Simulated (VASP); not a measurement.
# YP (Pm-3m) in VASP: further runs

YP is run at these levels: PBE; tasks: single point.

All numbers are computed with VASP 6.6.1; they aren't measurements. Logs are shortened: lines on timing, memory, paths and dates and some standing lists are left out, and cuts for length are marked.

## Step 1: The cell of the first run

Symmetry: Pm-3m, No. 221, cubic system. Conventional cell: a = 3.476 Å, b = 3.476 Å, c = 3.476 Å, α = 90.00°, β = 90.00°, γ = 90.00°. Y (site symmetry m-3m) has 8 P at 3.01 Å and 6 Y at 3.48 Å within 4.0 Å. P (site symmetry m-3m) has 8 Y at 3.01 Å and 6 P at 3.48 Å within 4.0 Å.

## Step 2: Single point, PBE

Input file INCAR:

```
PREC     = Accurate       # precision mode
ENCUT    = 500            # plane-wave cutoff, eV
EDIFF    = 1E-6           # SCF threshold, eV
ISMEAR   = -1             # smearing method
SIGMA    = 0.02           # smearing width, eV
LREAL    = False          # projectors in reciprocal space
LASPH    = True           # aspherical terms in the spheres
NELM     = 120            # most SCF steps
ALGO     = Normal         # electronic algorithm
ISIF     = 2              # what is computed and relaxed
LWAVE    = False          # write WAVECAR
LCHARG   = False          # write CHGCAR
GGA      = PE             # functional
NBANDS   = 15             # bands
GGA_COMPAT= False
```

Input file KPOINTS:

```
Automatic mesh
0
Gamma
  2 2 2
```

Input file POSCAR:

```
YP
1.0
    3.4760620265      0.0000000000      0.0000000000
    0.0000000000      3.4760620265      0.0000000000
    0.0000000000      0.0000000000      3.4760620265
Y P
1 1
Direct
    0.0000000000      0.0000000000      0.0000000000
    0.5000000000      0.5000000000      0.5000000000
```

Potentials or basis: VASP PAW PBE potentials, release 64 (Y_sv, P).

Launch:

```console
> cat potpaw_PBE.64/Y_sv/POTCAR potpaw_PBE.64/P/POTCAR > POTCAR
> mpirun -np 1 vasp_std > vasp.out
```

OUTCAR:

```text
PREC = Accurate
   ENCUT = 500
   EDIFF = 1E-6
   ISMEAR = -1
   LREAL = False
   LASPH = True
   NELM = 120
   ISIF = 2
   GGA = PE

 ion  position               nearest neighbor table
   1  0.000  0.000  0.000-   2 3.01   2 3.01   2 3.01   2 3.01   2 3.01   2 3.01   2 3.01   2 3.01

   2  0.500  0.500  0.500-   1 3.01   1 3.01   1 3.01   1 3.01   1 3.01   1 3.01   1 3.01   1 3.01

  LATTYP: Found a simple cubic cell.
 ALAT       =     3.4760620265

  Lattice vectors:

 A1 = (   3.4760620265,   0.0000000000,   0.0000000000)
 A2 = (   0.0000000000,   3.4760620265,   0.0000000000)
 A3 = (   0.0000000000,   0.0000000000,   3.4760620265)

Analysis of symmetry for initial positions (statically):
=====================================================================
 Subroutine PRICEL returns:
 Original cell was already a primitive cell.

 Routine SETGRP: Setting up the symmetry group for a
 simple cubic supercell.

 Subroutine GETGRP returns: Found 48 space group operations
 (whereof 48 operations were pure point group operations)
 out of a pool of 48 trial point group operations.

The static configuration has the point symmetry O_h .

Analysis of symmetry for dynamics (positions and initial velocities):
=====================================================================
 Subroutine PRICEL returns:
 Original cell was already a primitive cell.

 Routine SETGRP: Setting up the symmetry group for a
 simple cubic supercell.

 Subroutine GETGRP returns: Found 48 space group operations
 (whereof 48 operations were pure point group operations)
 out of a pool of 48 trial point group operations.

The dynamic configuration has the point symmetry O_h .

 Subroutine INISYM returns: Found 48 space group operations
 (whereof 48 operations are pure point group operations),
 and found     1 'primitive' translations

----------------------------------------------------------------------------------------

                                     Primitive cell

  volume of cell :      42.0013

  direct lattice vectors                    reciprocal lattice vectors
     3.476062027  0.000000000  0.000000000     0.287681863  0.000000000  0.000000000
     0.000000000  3.476062027  0.000000000     0.000000000  0.287681863  0.000000000
     0.000000000  0.000000000  3.476062027     0.000000000  0.000000000  0.287681863

  length of vectors
     3.476062027  3.476062027  3.476062027     0.287681863  0.287681863  0.287681863

  position of ions in fractional coordinates (direct lattice)
     0.000000000  0.000000000  0.000000000
     0.500000000  0.500000000  0.500000000

  ion indices of the primitive-cell ions
   primitive index   ion index
                 1           1
                 2           2

----------------------------------------------------------------------------------------

 KPOINTS: Automatic mesh

Automatic generation of k-mesh.
 Grid dimensions read from file:
 generate k-points for:    2    2    2

 Generating k-lattice:

  Cartesian coordinates                     Fractional coordinates (reciprocal lattice)
     0.143840932  0.000000000  0.000000000     0.500000000  0.000000000  0.000000000
     0.000000000  0.143840932  0.000000000     0.000000000  0.500000000  0.000000000
     0.000000000  0.000000000  0.143840932     0.000000000  0.000000000  0.500000000

  Length of vectors
     0.143840932  0.143840932  0.143840932

  Shift w.r.t. Gamma in fractional coordinates (k-lattice)
     0.000000000  0.000000000  0.000000000

 Subroutine IBZKPT returns following result:
 ===========================================

 Found      4 irreducible k-points:

 Following reciprocal coordinates:
            Coordinates               Weight
  0.000000  0.000000  0.000000      1.000000
  0.500000  0.000000  0.000000      3.000000
  0.500000  0.500000  0.000000      3.000000
  0.500000  0.500000  0.500000      1.000000
   k-points           NKPTS =      4   k-points in BZ     NKDIM =      4   number of bands    NBANDS=     15
   number of dos      NEDOS =    301   number of ions     NIONS =      2
   total plane-waves  NPLWV =  21952
   dimension x,y,z NGX =    28 NGY =   28 NGZ =   28
   dimension x,y,z NGXF=    56 NGYF=   56 NGZF=   56
   ions per type =               1   1
   NGX,Y,Z   is equivalent  to a cutoff of  13.39, 13.39, 13.39 a.u.
   NGXF,Y,Z  is equivalent  to a cutoff of  26.78, 26.78, 26.78 a.u.
 SYSTEM =  unknown system
   PREC   = accura    normal or accurate (medium, high low for compatibility)
   ISTART =      0    job   : 0-new  1-cont  2-samecut
   ICHARG =      2    charge: 1-file 2-atom 10-const
   ISPIN  =      1    spin polarized calculation?
   LNONCOLLINEAR =      F non collinear calculations
   LSORBIT =      F    spin-orbit coupling
   LASPH  =      T    aspherical Exc in radial PAW
   ENCUT  =  500.0 eV  36.75 Ry    6.06 a.u.   6.34  6.34  6.34*2*pi/ulx,y,z
   NELM   =    120;   NELMIN=  2; NELMDL= -5     # of ELM steps
   EDIFF  = 0.1E-05   stopping-criterion for ELM
   LREAL  =      F    real-space projection
   EDIFFG = 0.1E-04   stopping-criterion for IOM
   NSW    =      0    number of steps for IOM
   IBRION =     -1    ionic relax: 0-MD 1-quasi-New 2-CG
   NFREE  =      0    steps in history (QN), initial steepest desc. (CG)
   ISIF   =      2    stress and relaxation
   ISYM   =      2    0-nonsym 1-usesym 2-fastsym
   POTIM  = 0.5000    time-step for ionic-motion
   TEBEG  =    0.0;   TEEND  =   0.0 temperature during run
   PSTRESS=    0.0 pullay stress
   NELECT =      16.0000    total number of electrons
   NUPDOWN=      -1.0000    fix difference up-down
   EMIN   =  10.00;   EMAX   =-10.00  energy-range for DOS
   EFERMI =   0.00;   METHOD = LEGACY
   ISMEAR =    -1;   SIGMA  =   0.02  broadening in eV -4-tet -1-fermi 0-gaus
   EFERMI_NEDOS =   21; number of points for ismear=-14 and -15
   IALGO  =     38    algorithm
   IMIX   =      4    mixing-type and parameters
     AMIX     =   0.40;   BMIX     =  1.00
     AMIX_MAG =   1.60;   BMIX_MAG =  1.00
  volume/ion in A,a.u.               =      21.00       141.72
  Fermi-wavevector in a.u.,A,eV,Ry     =   1.186754  2.242640 19.162236  1.408385
  Thomas-Fermi vector in A             =   2.322920
   LORBIT       =      0    0 simple, 1 ext, 2 COOP (PROOUT), +10 PAW based schemes
   GGA     = PE    functional components
   LHFCALC =     F    Hartree Fock is set to
   AEXX    =    0.0000 exact exchange contribution
   IVDW    =     0    specifies the selected vdW correction
   LEPSILON=     F    determine dielectric tensor
   LRPA    =     F    only Hartree local field effects (RPA)
 non-spin polarized calculation
  energy-cutoff  :      500.00
  volume of cell :       42.00
 maximum number of plane-waves:      1064
 NGX is ok and might be reduce to    28
   NGX = 13   NGY = 13   NGZ = 13

 number of electron      16.0000000 magnetization

 Free energy of the ion-electron system (eV)
  ---------------------------------------------------
  ext. energy  EPLUGINS =         0.00000000
  ---------------------------------------------------
  free energy    TOTEN  =       -13.31241003 eV

  energy without entropy =      -13.30127608  energy(sigma->0) =      -13.30684305

 E-fermi :   5.3477     XC(G=0): -10.5956

 val. band max:        5.2686532026   @ k =   0.5000   0.5000   0.0000
 cond. band min:       5.3599092949   @ k =   0.0000   0.0000   0.0000
 fundamental gap:      0.0912560922
 Fermi energy:         5.3477186829

 k-point     1 :       0.0000    0.0000    0.0000
  band No.  band energies     occupation
      1     -36.3693      2.00000
      2     -16.2234      2.00000
      3     -16.2234      2.00000
      4     -16.2234      2.00000
      5      -6.0074      2.00000
      6       5.0984      1.99999
      7       5.0984      1.99999
      8       5.3599      0.70433
      9       5.3599      0.70433
     10       5.3599      0.70433
     11       9.6457      0.00000
     12      10.1413      0.00000
     13      10.1413      0.00000
     14      10.1413      0.00000
     15      15.2912      0.00000

 k-point     2 :       0.5000    0.0000    0.0000
  band No.  band energies     occupation
      1     -36.3340      2.00000
      2     -16.7193      2.00000
      3     -16.1756      2.00000
      4     -16.1756      2.00000
      5      -4.4577      2.00000
      6       0.1831      2.00000
      7       4.4817      2.00000
      8       4.4817      2.00000
      9       6.3532      0.00000
     10      10.7412      0.00000
     11      10.7816      0.00000
     12      11.1350      0.00000
     13      11.7558      0.00000
     14      12.1571      0.00000
     15      12.1571      0.00000

 k-point     3 :       0.5000    0.5000    0.0000
  band No.  band energies     occupation
      1     -36.3003      2.00000
      2     -16.6145      2.00000
      3     -16.6145      2.00000
      4     -16.1333      2.00000
      5      -4.3531      2.00000
      6       2.3132      2.00000
      7       2.3132      2.00000
      8       5.2687      1.96234
      9       6.2391      0.00000
     10       8.0357      0.00000
     11       8.0357      0.00000
     12       8.7362      0.00000
     13      12.1553      0.00000
     14      13.1080      0.00000
     15      15.7452      0.00000

 k-point     4 :       0.5000    0.5000    0.5000
  band No.  band energies     occupation
      1     -36.2678      2.00000
      2     -16.5400      2.00000
      3     -16.5400      2.00000
      4     -16.5400      2.00000
      5      -3.1122      2.00000
      6       1.2103      2.00000
      7       1.2103      2.00000
      8       1.2103      2.00000
      9       9.8516      0.00000
     10       9.8516      0.00000
     11       9.8516      0.00000
     12      12.3175      0.00000
     13      12.3175      0.00000
     14      13.0836      0.00000
     15      13.0836      0.00000

------------------------ aborting loop because EDIFF is reached ----------------------------------------

  FORCE on cell =-STRESS in cart. coord.  units (eV):
  Direction    XX          YY          ZZ          XY          YZ          ZX
  --------------------------------------------------------------------------------------
  -------------------------------------------------------------------------------------
  Total       -1.0578428     -1.0578428     -1.0578428     -0.0000000      0.0000000      0.0000000
  in kB      -40.3523802    -40.3523802    -40.3523802     -0.0000000      0.0000000      0.0000000
  external PRESSURE =     -40.3523802 kB  Pullay stress =       0.0000000 kB

 VOLUME and BASIS-vectors are now :
 -----------------------------------------------------------------------------
  energy-cutoff  :      500.00
  volume of cell :       42.00
      direct lattice vectors                 reciprocal lattice vectors
     3.476062027  0.000000000  0.000000000     0.287681863  0.000000000  0.000000000
     0.000000000  3.476062027  0.000000000     0.000000000  0.287681863  0.000000000
     0.000000000  0.000000000  3.476062027     0.000000000  0.000000000  0.287681863

 POSITION                                       TOTAL-FORCE (eV/Angst)
 -----------------------------------------------------------------------------------
      0.00000      0.00000      0.00000         0.000000      0.000000      0.000000
      1.73803      1.73803      1.73803         0.000000      0.000000      0.000000
 -----------------------------------------------------------------------------------
    total drift:                               -0.000000      0.000000     -0.000000

  FREE ENERGIE OF THE ION-ELECTRON SYSTEM (eV)
  ---------------------------------------------------
  free  energy   TOTEN  =       -13.3124100292 eV

  energy  without entropy=      -13.3012760760  energy(sigma->0) =      -13.30684305
```

Run time: 9.7 s. Hardware: 1 thread of Intel Xeon Platinum 8488C (Sapphire Rapids), shared host; peak memory 0.16 GiB.

Results:

```yaml
Free_energy: -13.3124 eV
Pressure: -4.0 GPa
Band_gap_on_the_k_mesh: zero (filled and empty bands touch)
```

Levels at points of the mesh, in eV from the Fermi level:
```csv
k point,band 5,band 6,band 7,band 8,band 9,band 10,band 11,band 12
"(0.00, 0.00, 0.00)",-11.36,-0.25,-0.25,0.01,0.01,0.01,4.30,4.79
"(0.50, 0.00, 0.00)",-9.81,-5.16,-0.87,-0.87,1.01,5.39,5.43,5.79
"(0.50, 0.50, 0.00)",-9.70,-3.03,-3.03,-0.08,0.89,2.69,2.69,3.39
"(0.50, 0.50, 0.50)",-8.46,-4.14,-4.14,-4.14,4.50,4.50,4.50,6.97
```

Caveat: the k points lie up to 0.90 Å⁻¹ apart, too coarse for converged energies, forces and pressures; the structure was generated, so it needn't be the stable form of YP; semilocal functionals underestimate gaps, and a narrow one can read as zero.

## Step 3: Single point, PBE

Input file INCAR:

```
PREC = Accurate
ENCUT = 500
EDIFF = 1E-6
ISMEAR = -1
SIGMA = 0.02
LREAL = F
LASPH = T
NELM = 120
ALGO = Normal
ISIF = 2
LWAVE = F
LCHARG = F
GGA = PE
NBANDS = 15
GGA_COMPAT = F
```

Input file KPOINTS:

```
Automatic mesh
0
Gamma
  6 6 6
```

POSCAR is that of step 2.

Potentials or basis: VASP PAW PBE potentials, release 64 (Y_sv, P).

Launch:

```console
> cat potpaw_PBE.64/Y_sv/POTCAR potpaw_PBE.64/P/POTCAR > POTCAR
> mpirun -np 1 vasp_std > vasp.out
```

Run time: 18 s. Hardware: 1 thread of Intel Xeon Platinum 8488C (Sapphire Rapids), shared host; peak memory 0.17 GiB.

Results (log left out):

```
Free energy            : -13.9940 eV
Pressure               : -0.3 GPa
Band gap on the k mesh : zero (bands 8 and 9 overlap by 0.33 eV)
```

Levels at points of the mesh, in eV from the Fermi level:
| k point | band 6 | band 7 | band 8 | band 9 | band 10 | band 11 |
| --- | --- | --- | --- | --- | --- | --- |
| (0.00, 0.00, 0.00) | -0.91 | -0.91 | 0.12 | 0.12 | 0.12 | 3.90 |
| (0.50, 0.00, 0.00) | -5.37 | -1.02 | -1.02 | 0.20 | 4.45 | 5.00 |
| (0.50, 0.50, 0.00) | -3.09 | -3.09 | -0.71 | 1.11 | 1.94 | 1.94 |
| (0.50, 0.50, 0.50) | -4.32 | -4.32 | -4.32 | 4.06 | 4.06 | 4.06 |

Caveat: the structure was generated, so it needn't be the stable form of YP; semilocal functionals underestimate gaps, and a narrow one can read as zero.

The gap in the log of VASP goes by the Fermi energy; the results here count the filled bands.